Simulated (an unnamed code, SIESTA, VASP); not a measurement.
Code comparison for ZrNi₅ (P1, 6 atoms in the cell)

Self-consistent single point, at a second geometry (atoms moved at random). First geometry:

```
CELL_PARAMETERS angstrom
      0.00000     3.24604     3.24604
      3.24604     0.00000     3.24604
      3.24604     3.24604     0.00000
ATOMIC_POSITIONS crystal
  Zr 0.00000 0.00000 0.00000
  Ni 0.25000 0.25000 0.25000
  Ni 0.62347 0.62347 0.62347
  Ni 0.12959 0.62347 0.62347
  Ni 0.62347 0.62347 0.12959
  Ni 0.62347 0.12959 0.62347
```
Moments meant for the start (each program seeds them in its own way; μB, in the order of the atoms Zr Ni Ni Ni Ni Ni): 0.0 2.0 0.0 0.0 0.0 0.0.

Second geometry:
```xyz
6
Lattice="0.0000 3.2460 3.2460 3.2460 0.0000 3.2460 3.2460 3.2460 0.0000" Properties=species:S:1:pos:R:3 pbc="T T T"
Zr    -0.0156    -0.0890     0.0483
Ni     1.6273     1.6038     1.6188
Ni     4.1125     4.0687     4.0743
Ni     3.9875     2.4546     2.4288
Ni     2.4595     2.4785     3.9977
Ni     2.4360     4.0907     2.4392
```
Moments meant for the start (each program seeds them in its own way; μB, in the order of the atoms Zr Ni Ni Ni Ni Ni): 0.0 2.0 0.0 0.0 0.0 0.0.

Shared settings, as the unnamed code writes them: kpoints.mp_grid.grid = 6 6 6; scf.occupations.method = gaussian; scf.occupations.width = 0.02 Ry. Potentials and cutoffs stand in the table.

```csv
code,model,ΔF from the first geometry (meV/atom),pressure (GPa),largest force (eV/Å),cutoff
SIESTA,"GGA PBEsol, numerical atomic orbitals DZP, PseudoDojo PBEsol standard norm-conserving potentials (rewritten from UPF to PSML)",26.1,8.97,1.228,grid 300 Ry
VASP,"PBEsol, VASP's PBE PAW potentials (set 64)",26.6,13.23,1.255,300 eV
unnamed code,"PBEsol, PAW files made with PBE",26.9,13.75,1.265,30.9 Ry
```

Size of the force on each atom (eV/Å): Sizes of forces hide their directions.

```csv
code,Zr1,Ni2,Ni3,Ni4,Ni5,Ni6
SIESTA,1.228,0.174,1.083,1.026,1.205,0.352
VASP,1.255,0.157,1.062,1.043,1.235,0.339
unnamed code,1.265,0.156,1.079,1.045,1.239,0.344
```

On the unnamed code's run: the starting moments vanished: the run ended non-magnetic, which need not be the lowest state. The program warned that a starting moment was not kept.

The spread over the programs that give each value: ΔF from the first geometry within 0.8 meV/atom; pressure within 4.78 GPa; largest force within 0.037 eV/Å.

SIESTA uses small atom-centred bases, whose incompleteness enters pressures, forces and empty levels differently from a plane-wave cutoff. The unnamed code's pressure is given at a fixed set of plane waves, as the other plane-wave codes print theirs; with its correction for the finite basis it is 13.83 GPa. In the pressure, SIESTA (by 4.52) lies more than 1 GPa from the median of the plane-wave programs.

VASP's run is marked for a possible Pulay error in its stress at this cutoff; no cutoff test was made.

The starting cell comes from a database of computed structures (which also holds hypothetical and non-ambient phases and stackings), without a prior relaxation at this level. Its lattice was rescaled by a random factor within 2.5 % of one. For this run, on top of that: atoms moved at random.

Keys are those of the unnamed code.
